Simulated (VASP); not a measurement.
# Si5I in VASP: relaxation of the atoms with r2SCAN+rVV10

Aim: the relaxation of the atoms of Si5I with r2SCAN+rVV10.

Everything below comes from runs of VASP 6.6.1. Logs are shortened: lines on timing, memory, paths and dates and some standing lists are left out, and cuts for length are marked.

### Step 1. Starting point

The cell holds a slab with vacuum, 12 atoms: a = 3.840 Å, b = 3.840 Å, c = 32.247 Å, α = 90.00°, β = 90.00°, γ = 120.00°.

The cell was built by a generator and needn't be a form met in nature.

### Step 2. Relaxation of the atoms, r2SCAN+rVV10

File INCAR:

```
PREC = Accurate
ENCUT = 520
EDIFF = 1E-6
ISMEAR = 0
SIGMA = 0.03
LREAL = False
LASPH = True
NELM = 120
ALGO = Normal
ISIF = 2
LWAVE = False
LCHARG = False
LDIPOL = True
IDIPOL = 3
DIPOL = 0.5 0.5 0.500
METAGGA = R2SCAN
LMIXTAU = True
LUSE_VDW = True
IVDW_NL = 2
BPARAM = 11.95
CPARAM = 0.0093
IBRION = 2
NSW = 90
EDIFFG = -0.01
KPAR = 4
```

File KPOINTS:

```
Automatic mesh
0
Gamma
  10 10 1
```

File POSCAR:

```
Si5I
1.0
    3.8404525000      0.0000000000      0.0000000000
   -1.9202262000      3.3259294700      0.0000000000
    0.0000000000      0.0000000000     32.2467562400
Si I
10 2
Direct
    0.0000000000      0.0000000000      0.2933628400
    0.6666670000      0.3333330000      0.3176732800
    0.6666670000      0.3333330000      0.3906045900
    0.3333330000      0.6666670000      0.4149150200
    0.3333330000      0.6666670000      0.4878463300
    0.0000000000      0.0000000000      0.5121567700
    0.0000000000      0.0000000000      0.5850849800
    0.6666670000      0.3333330000      0.6093954100
    0.6666670000      0.3333330000      0.6823267200
    0.3333330000      0.6666670000      0.7066371600
    0.3333330000      0.6666670000      0.7829239000
    0.0000000000      0.0000000000      0.2170761000
```

Potentials or basis: VASP PAW PBE potentials, release 64 (Si, I).

Started as:

```
> cat potpaw_PBE.64/Si/POTCAR potpaw_PBE.64/I/POTCAR > POTCAR
> mpirun -np 4 vasp_std > vasp.out
```

OUTCAR:

```text
PREC = Accurate
   ENCUT = 520
   EDIFF = 1E-6
   ISMEAR = 0
   LREAL = False
   LASPH = True
   NELM = 120
   ISIF = 2
   METAGGA = R2SCAN
   IVDW_NL = 2
   BPARAM = 11.95
   IBRION = 2
   NSW = 90
   EDIFFG = -0.01

 ion  position               nearest neighbor table
   1  0.000  0.000  0.293-   2 2.35   2 2.35   2 2.35  12 2.46
   2  0.667  0.333  0.318-   1 2.35   1 2.35   1 2.35   3 2.35
   3  0.667  0.333  0.391-   4 2.35   4 2.35   4 2.35   2 2.35
   4  0.333  0.667  0.415-   3 2.35   3 2.35   3 2.35   5 2.35
   5  0.333  0.667  0.488-   6 2.35   6 2.35   6 2.35   4 2.35
   6  0.000  0.000  0.512-   7 2.35   5 2.35   5 2.35   5 2.35
   7  0.000  0.000  0.585-   6 2.35   8 2.35   8 2.35   8 2.35
   8  0.667  0.333  0.609-   7 2.35   7 2.35   7 2.35   9 2.35
   9  0.667  0.333  0.682-  10 2.35  10 2.35  10 2.35   8 2.35
  10  0.333  0.667  0.707-   9 2.35   9 2.35   9 2.35  11 2.46
  11  0.333  0.667  0.783-  10 2.46
  12  0.000  0.000  0.217-   1 2.46

  LATTYP: Found a hexagonal cell.
 ALAT       =     3.8404525000
 C/A-ratio  =     8.3966033273

  Lattice vectors:

 A1 = (   3.8404525000,   0.0000000000,   0.0000000000)
 A2 = (  -1.9202262000,   3.3259294700,   0.0000000000)
 A3 = (   0.0000000000,   0.0000000000,  32.2467562400)

Analysis of symmetry for initial positions (statically):
=====================================================================
 Subroutine PRICEL returns:
 Original cell was already a primitive cell.

 Routine SETGRP: Setting up the symmetry group for a
 hexagonal supercell.

 Subroutine GETGRP returns: Found 12 space group operations
 (whereof  6 operations were pure point group operations)
 out of a pool of 24 trial point group operations.

The static configuration has the point symmetry C_3v.
 The point group associated with its full space group is D_3d.

Analysis of symmetry for dynamics (positions and initial velocities):
=====================================================================
 Subroutine PRICEL returns:
 Original cell was already a primitive cell.

 Routine SETGRP: Setting up the symmetry group for a
 hexagonal supercell.

 Subroutine GETGRP returns: Found 12 space group operations
 (whereof  6 operations were pure point group operations)
 out of a pool of 24 trial point group operations.

The dynamic configuration has the point symmetry C_3v.
 The point group associated with its full space group is D_3d.

 Subroutine INISYM returns: Found 12 space group operations
 (whereof  6 operations are pure point group operations),
 and found     1 'primitive' translations

----------------------------------------------------------------------------------------

                                     Primitive cell
[... 100 lines left out ...]
   EDIFF  = 0.1E-05   stopping-criterion for ELM
   LREAL  =      F    real-space projection
   EDIFFG = -.1E-01   stopping-criterion for IOM
   NSW    =     90    number of steps for IOM
   IBRION =      2    ionic relax: 0-MD 1-quasi-New 2-CG
   NFREE  =      1    steps in history (QN), initial steepest desc. (CG)
   ISIF   =      2    stress and relaxation
   ISYM   =      2    0-nonsym 1-usesym 2-fastsym
   POTIM  = 0.5000    time-step for ionic-motion
   TEBEG  =    0.0;   TEEND  =   0.0 temperature during run
   PSTRESS=    0.0 pullay stress
   NELECT =      54.0000    total number of electrons
   NUPDOWN=      -1.0000    fix difference up-down
   EMIN   =  10.00;   EMAX   =-10.00  energy-range for DOS
   EFERMI =   0.00;   METHOD = LEGACY
   ISMEAR =     0;   SIGMA  =   0.03  broadening in eV -4-tet -1-fermi 0-gaus
   EFERMI_NEDOS =   21; number of points for ismear=-14 and -15
   IALGO  =     38    algorithm
   IMIX   =      4    mixing-type and parameters
     AMIX     =   0.40;   BMIX     =  1.00
     AMIX_MAG =   1.60;   BMIX_MAG =  1.00
  volume/ion in A,a.u.               =      34.32       231.63
  Fermi-wavevector in a.u.,A,eV,Ry     =   0.831660  1.571609  9.410574  0.691658
  Thomas-Fermi vector in A             =   1.944584
   LORBIT       =      0    0 simple, 1 ext, 2 COOP (PROOUT), +10 PAW based schemes
   METAGGA = R2SCAN    functional components
   LHFCALC =     F    Hartree Fock is set to
   AEXX    =    0.0000 exact exchange contribution
   IVDW_NL    =     2    kernel type
   BPARAM     =11.9500
   IVDW    =     0    specifies the selected vdW correction
   LEPSILON=     F    determine dielectric tensor
   LRPA    =     F    only Hartree local field effects (RPA)
 conjugate gradient relaxation of ions
 non-spin polarized calculation
 Gauss-broadening in eV      SIGMA  =   0.03
  energy-cutoff  :      520.00
  volume of cell :      411.89
 maximum number of plane-waves:     11145
 NGX is ok and might be reduce to    30
   NGX = 15   NGY = 15   NGZ =119

--------------------------------------- Ionic step        1  -------------------------------------------

 number of electron      54.0000002 magnetization

 Free energy of the ion-electron system (eV)
  ---------------------------------------------------
  ext. energy  EPLUGINS =         0.00000000
  ---------------------------------------------------
  free energy    TOTEN  =      -135.97146386 eV

  energy without entropy =     -135.97146386  energy(sigma->0) =     -135.97146386

------------------------ aborting loop because EDIFF is reached ----------------------------------------

  FORCE on cell =-STRESS in cart. coord.  units (eV):
  Direction    XX          YY          ZZ          XY          YZ          ZX
  --------------------------------------------------------------------------------------
  -------------------------------------------------------------------------------------
  Total        3.4429538      3.4429539     -1.3494501      0.0000001     -0.0000000     -0.0000000
  in kB       13.3924585     13.3924588     -5.2491133      0.0000002     -0.0000000     -0.0000000
  external PRESSURE =       7.1786013 kB  Pullay stress =       0.0000000 kB
[... 359 lines left out ...]
--------------------------------------- Ionic step        9  -------------------------------------------

 number of electron      54.0000000 magnetization

 dipolmoment           0.000000      0.000000     -0.000422 electrons x Angstroem

 Free energy of the ion-electron system (eV)
  ---------------------------------------------------
  ext. energy  EPLUGINS =         0.00000000
  ---------------------------------------------------
  free energy    TOTEN  =      -135.97702249 eV

  energy without entropy =     -135.97702249  energy(sigma->0) =     -135.97702249

 E-fermi :   2.3485     XC(G=0):  -6.6646

 val. band max:        2.1831689754   @ k =   0.0000   0.0000   0.0000
 cond. band min:       2.7110695905   @ k =   0.4000  -0.0000   0.0000
 fundamental gap:      0.5279006152
 Fermi energy:         2.3485191833

 k-point     1 :       0.0000    0.0000    0.0000
  band No.  band energies     occupation
      1     -11.8237      2.00000
      2     -11.8177      2.00000
      3     -10.6359      2.00000
      4     -10.2332      2.00000
      5      -9.6423      2.00000
      6      -8.9894      2.00000
[... 548 lines left out ...]
  FREE ENERGIE OF THE ION-ELECTRON SYSTEM (eV)
  ---------------------------------------------------
  free  energy   TOTEN  =      -135.9770224919 eV

  energy  without entropy=     -135.9770224919  energy(sigma->0) =     -135.97702249

 reached required accuracy - stopping structural energy minimisation

 vacuum level on the upper side and lower side of the slab         7.071         7.095
```

OSZICAR:

```text
N       E                     dE             d eps       ncg     rms          rms(c)
DAV:   1     0.177250943827E+03    0.17725E+03   -0.20108E+04   952   0.127E+03
DAV:   2    -0.120103546244E+03   -0.29735E+03   -0.29180E+03  1314   0.202E+02
DAV:   3    -0.143344522920E+03   -0.23241E+02   -0.22746E+02  1164   0.573E+01
[... 172 lines left out ...]
       N       E                     dE             d eps       ncg     rms          rms(c)
DAV:   1    -0.135977001559E+03   -0.31676E-04   -0.25360E-03   962   0.220E-01    0.247E-02
DAV:   2    -0.135977011199E+03   -0.96405E-05   -0.16043E-04  1312   0.551E-02    0.116E-02
DAV:   3    -0.135977021758E+03   -0.10558E-04   -0.87462E-06  1302   0.172E-02    0.944E-03
DAV:   4    -0.135977022492E+03   -0.73440E-06   -0.17805E-06   746   0.728E-03
   9 F= -.13597702E+03 E0= -.13597702E+03  d E =-.529418E-04
```

Run time: 70 min. Hardware: 4 MPI ranks of Intel Xeon 6975P-C (Granite Rapids), shared host; peak memory 1.4 GiB.

What came out:

- Free energy: -135.9770 eV
- Energy gained by relaxing: 0.5 meV/atom
- Ionic steps: 9
- Largest force after relaxing: 0.008 eV/Å
- Band gap on the k mesh: 0.53 eV, indirect (least direct gap 1.38 eV)

Forces on the atoms (eV/Å):
```
Si   0.000  0.000  0.005
Si   0.000  0.000  0.005
Si   0.000  0.000  0.004
Si   0.000  0.000  0.008
Si   0.000  0.000  0.007
Si   0.000  0.000 -0.007
Si   0.000  0.000 -0.008
Si   0.000  0.000 -0.004
Si   0.000  0.000 -0.005
Si   0.000  0.000 -0.005
I    0.000  0.000 -0.008
I    0.000  0.000  0.008
```

Step by step:
```tsv
step	energy change (eV)	largest force (eV/Å)	pressure (GPa)
1	0.0000	0.1886	0.72
2	-0.0040	0.0599	0.82
3	-0.0043	0.0781	0.85
4	-0.0051	0.0267	0.87
5	-0.0053	0.0377	0.88
6	-0.0055	0.0137	0.89
7	-0.0055	0.0170	0.89
8	-0.0055	0.0180	0.89
9	-0.0056	0.0082	0.90
```

Final structure:
```cif
data_structure
_symmetry_space_group_name_H-M 'P 1'
_symmetry_Int_Tables_number 1
_cell_length_a 3.8405
_cell_length_b 3.8405
_cell_length_c 32.2468
_cell_angle_alpha 90.000
_cell_angle_beta 90.000
_cell_angle_gamma 120.000
_cell_volume 411.89
loop_
_atom_site_label
_atom_site_type_symbol
_atom_site_fract_x
_atom_site_fract_y
_atom_site_fract_z
_atom_site_occupancy
Si1 Si 0.00000 0.00000 0.29355 1
Si2 Si 0.66667 0.33333 0.31734 1
Si3 Si 0.66667 0.33333 0.39038 1
Si4 Si 0.33333 0.66667 0.41478 1
Si5 Si 0.33333 0.66667 0.48779 1
Si6 Si 0.00000 0.00000 0.51221 1
Si7 Si 0.00000 0.00000 0.58522 1
Si8 Si 0.66667 0.33333 0.60962 1
Si9 Si 0.66667 0.33333 0.68266 1
Si10 Si 0.33333 0.66667 0.70645 1
I1 I 0.33333 0.66667 0.78233 1
I2 I 0.00000 0.00000 0.21767 1
```

Caveat: the PAW data sets were made with another functional, which shifts forces and pressure a little; spin-orbit coupling is left out, which moves the levels of the heavy elements.
